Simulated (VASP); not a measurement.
OSZICAR of a VASP run on Zr₁₆H:

### OSZICAR
```
       N       E                     dE             d eps       ncg     rms          rms(c)
DAV:   1    -0.133191127784E+03   -0.13319E+03   -0.10382E-03  3092   0.777E-02    0.745E-02
DAV:   2    -0.133232827267E+03   -0.41699E-01   -0.18905E-01  3132   0.946E-01    0.931E-01
DAV:   3    -0.133191367913E+03    0.41459E-01   -0.17244E-01  3220   0.835E-01    0.126E-01
DAV:   4    -0.133190809730E+03    0.55818E-03   -0.40928E-03  2652   0.146E-01    0.127E-02
DAV:   5    -0.133190844261E+03   -0.34531E-04   -0.37469E-04  2812   0.384E-02    0.768E-03
DAV:   6    -0.133190844805E+03   -0.54406E-06   -0.24470E-05  2244   0.151E-02    0.445E-03
DAV:   7    -0.133190844913E+03   -0.10839E-06   -0.20522E-06  1844   0.401E-03
   1 F= -.13319084E+03 E0= -.13318925E+03  d E =-.479410E-02
```

Question: Which electronic solver shows in the log?

Answer: It is blocked Davidson (ALGO = Normal, or the opening steps of other solvers). The INCAR had ALGO = Normal.

Question: Can the final energy be trusted as converged?

Answer: The electronic loop converged. It stopped with EDIFF = 1E-6, NELM = 100 (PBE GGA, plane waves, VASP's PBE PAW potentials (set 64)). This is a single-point run at fixed ions, and forces of up to 0.10 eV/Å remain, so the energy is converged for this geometry but the geometry is not fully relaxed.

The cell is a thin slab with vacuum, built from Zr (hcp): (001) face, H adsorbed.
